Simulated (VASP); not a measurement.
All values below come from PBEsol GGA, VASP's PBE PAW potentials (set 64) (plane waves; VASP).

A VASP calculation is set up with these files.

KPOINTS:
```
k-points along high-symmetry lines
10
Line-mode
Reciprocal
  0.000000   0.000000   0.000000 ! GAMMA
  0.500000   0.000000   0.000000 ! M

  0.500000   0.000000   0.000000 ! M
  0.333333   0.333334   0.000000 ! K

  0.333333   0.333334   0.000000 ! K
  0.000000   0.000000   0.000000 ! GAMMA

  0.000000   0.000000   0.000000 ! GAMMA
  0.000000   0.000000   0.500000 ! A

  0.000000   0.000000   0.500000 ! A
  0.500000   0.000000   0.500000 ! L

  0.500000   0.000000   0.500000 ! L
  0.333333   0.333334   0.500000 ! H

  0.333333   0.333334   0.500000 ! H
  0.000000   0.000000   0.500000 ! A

  0.500000   0.000000   0.500000 ! L
  0.500000   0.000000   0.000000 ! M

  0.333333   0.333334   0.500000 ! H
  0.333333   0.333334   0.000000 ! K
```

INCAR:
```
SYSTEM = B
PREC = Accurate
ENCUT = 520
EDIFF = 1E-7
NELM = 100
ALGO = Normal
LREAL = .FALSE.
LASPH = .TRUE.
ISMEAR = 0
SIGMA = 0.05
GGA = PS
LWAVE = .FALSE.
LCHARG = .FALSE.
LORBIT = 11
ICHARG = 11
```

File POSCAR:
```
B
1.7108110
  0.9999997318   0.0000000000   0.0000000000
 -0.4999998659   0.8660253593   0.0000000000
  0.0000000000   0.0000000000   4.0506119897
B
2
Direct
  0.3333330000   0.6666670000   0.2500000000
  0.6666670000   0.3333330000   0.7500000000
```

POTCAR, in this order: B (PBE.64 set). Program: vasp_std. Read from the step before: CHGCAR.

The resulting files:

File OUTCAR:
```
 ion  position               nearest neighbor table
   1  0.333  0.667  0.250-
   2  0.667  0.333  0.750-
  LATTYP: Found a hexagonal cell.
 ALAT       =     1.7108105412
 C/A-ratio  =     4.0506130760
 Subroutine PRICEL returns:
 Original cell was already a primitive cell.
 Subroutine GETGRP returns: Found 24 space group operations
The static configuration has the point symmetry D_3d.
 The point group associated with its full space group is D_6h.
The dynamic configuration has the point symmetry D_3d.
 Subroutine INISYM returns: Found 24 space group operations
   k-points           NKPTS =     90   k-points in BZ     NKDIM =     90   number of bands    NBANDS=      7
   number of dos      NEDOS =    301   number of ions     NIONS =      2
   total plane-waves  NPLWV =  10584
   dimension x,y,z NGX =    14 NGY =   14 NGZ =   54
   dimension x,y,z NGXF=    28 NGYF=   28 NGZF=  108
   ions per type =               2
   PREC   = accura    normal or accurate (medium, high low for compatibility)
   ISTART =      0    job   : 0-new  1-cont  2-samecut
   ICHARG =     11    charge: 1-file 2-atom 10-const
   ISPIN  =      1    spin polarized calculation?
   LNONCOLLINEAR =      F non collinear calculations
   LSORBIT =      F    spin-orbit coupling
   INIWAV =      1    electr: 0-lowe 1-rand  2-diag
   ENCUT  =  520.0 eV  38.22 Ry    6.18 a.u.   3.18  3.18 12.88*2*pi/ulx,y,z
   NELM   =    100;   NELMIN=  2; NELMDL= -5     # of ELM steps
   EDIFF  = 0.1E-06   stopping-criterion for ELM
   LREAL  =      F    real-space projection
   NLSPLINE    = F    spline interpolate recip. space projectors
   LMAXMIX     =    2 max onsite mixed and CHGCAR
   VOSKOWN=      0    Vosko Wilk Nusair interpolation
   EDIFFG = 0.1E-05   stopping-criterion for IOM
   NSW    =      0    number of steps for IOM
   NBLOCK =      1;   KBLOCK =      1    inner block; outer block
   IBRION =     -1    ionic relax: 0-MD 1-quasi-New 2-CG
   NFREE  =      0    steps in history (QN), initial steepest desc. (CG)
   ISIF   =      2    stress and relaxation
   ISYM   =      2    0-nonsym 1-usesym 2-fastsym
   TEIN   =    0.0    initial temperature
   TEBEG  =    0.0;   TEEND  =   0.0 temperature during run
   SMASS  =  -3.00    Nose mass-parameter (am)
   PSTRESS=    0.0 pullay stress
   NELECT =       6.0000    total number of electrons
   EFERMI =   0.00;   METHOD = LEGACY
   ISMEAR =     0;   SIGMA  =   0.05  broadening in eV -4-tet -1-fermi 0-gaus
   IALGO  =     38    algorithm
   LDIAG  =      T    sub-space diagonalisation (order eigenvalues)
   IMIX   =      4    mixing-type and parameters
     AMIX     =   0.40;   BMIX     =  1.00
     AMIX_MAG =   1.60;   BMIX_MAG =  1.00
     AMIN     =   0.10
   GGA     = PS    functional components
   VOSKOWN =     0    Vosko Wilk Nusair interpolation
   LHFCALC =     F    Hartree Fock is set to
   LHFONE  =     F    Hartree Fock one center treatment
   AEXX    =    0.0000 exact exchange contribution
   IVDW    =     0    specifies the selected vdW correction
   LEPSILON=     F    determine dielectric tensor
   LRPA    =     F    only Hartree local field effects (RPA)
  energy-cutoff  :      520.00
  volume of cell :       17.57
      direct lattice vectors                 reciprocal lattice vectors
     1.710810541  0.000000000  0.000000000     0.584518260  0.337471701  0.000000000
    -0.855405271  1.481605711  0.000000000     0.000000000  0.674943403  0.000000000
     0.000000000  0.000000000  6.929831549     0.000000000  0.000000000  0.144303652
 k-point     1 :   0.0000 0.0000 0.0000  plane waves:     487
 k-point     2 :   0.0556 0.0000 0.0000  plane waves:     479
 k-point     3 :   0.1111 0.0000 0.0000  plane waves:     471
 k-point     4 :   0.1667 0.0000 0.0000  plane waves:     461
 k-point     5 :   0.2222 0.0000 0.0000  plane waves:     469
 k-point     6 :   0.2778 0.0000 0.0000  plane waves:     470
 k-point     7 :   0.3333 0.0000 0.0000  plane waves:     468
 k-point     8 :   0.3889 0.0000 0.0000  plane waves:     478
...
```

OSZICAR:
```
       N       E                     dE             d eps       ncg     rms          rms(c)
DAV:   1     0.499477779571E+01    0.49948E+01   -0.30888E+03  1281   0.714E+02
DAV:   2    -0.134631060671E+02   -0.18458E+02   -0.15353E+02  1792   0.105E+02
DAV:   3    -0.135577952663E+02   -0.94689E-01   -0.94689E-01  1561   0.103E+01
DAV:   4    -0.135578985253E+02   -0.10326E-03   -0.10326E-03  2023   0.237E-01
DAV:   5    -0.135578985328E+02   -0.74070E-08   -0.74070E-08  1554   0.141E-03
DAV:   6    -0.135578985328E+02   -0.16087E-10   -0.16100E-10  1946   0.351E-05
   1 F= -.13557899E+02 E0= -.13557899E+02  d E =-.487843E-15
```

OUTCAR:
```
 val. band max:        2.8251233531   @ k =   0.2778   0.0000   0.5000

 cond. band min:       3.4274681515   @ k =   0.3519   0.2963   0.0000



 k-point     1 :       0.0000    0.0000    0.0000
  band No.  band energies     occupation
      1     -11.5883      2.00000
      2     -11.1146      2.00000
      3      -3.2596      2.00000
      4      -0.7624      2.00000
      5       8.1357      0.00000
      6      15.7828      0.00000
      7      21.1528      0.00000

 k-point     2 :       0.0556    0.0000    0.0000
  band No.  band energies     occupation
      1     -11.4455      2.00000
      2     -10.9778      2.00000
      3      -3.0548      2.00000
      4      -0.5617      2.00000
      5       8.3048      0.00000
      6      15.9762      0.00000
      7      21.1845      0.00000

 k-point     3 :       0.1111    0.0000    0.0000
  band No.  band energies     occupation
      1     -11.0182      2.00000
      2     -10.5681      2.00000
      3      -2.4416      2.00000
      4       0.0389      2.00000
      5       8.8080      0.00000
      6      16.5529      0.00000
      7      21.1853      0.00000

 k-point     4 :       0.1667    0.0000    0.0000
  band No.  band energies     occupation
      1     -10.3109      2.00000
      2      -9.8892      2.00000
      3      -1.4223      2.00000
      4       1.0356      2.00000
      5       9.6273      0.00000
      6      17.5006      0.00000
      7      20.7130      0.00000

 k-point     5 :       0.2222    0.0000    0.0000
  band No.  band energies     occupation
      1      -9.3335      2.00000
      2      -8.9498      2.00000
      3      -0.0021      2.00000
      4       2.4194      2.00000
      5      10.6962      0.00000
      6      18.7879      0.00000
      7      18.9528      0.00000

 k-point     6 :       0.2778    0.0000    0.0000
  band No.  band energies     occupation
      1      -8.1067      2.00000
      2      -7.7696      2.00000
...
```

The density is held fixed in this step, so its total energy and stress have no physical meaning. The crystal is a metal: band 4 is filled at Γ and empty further along the path, so it crosses the Fermi level. The printed band edges are only the highest filled and lowest empty levels among the sampled k-points, and their difference is no band gap.

The structure was generated: B was put into the hcp type (P6_3/mmc), which need not be its known phase. It was relaxed first, which changed the volume by +49 %. With c/a at 4.05 it is no longer close-packed, but a stack of well-separated flat triangular layers.
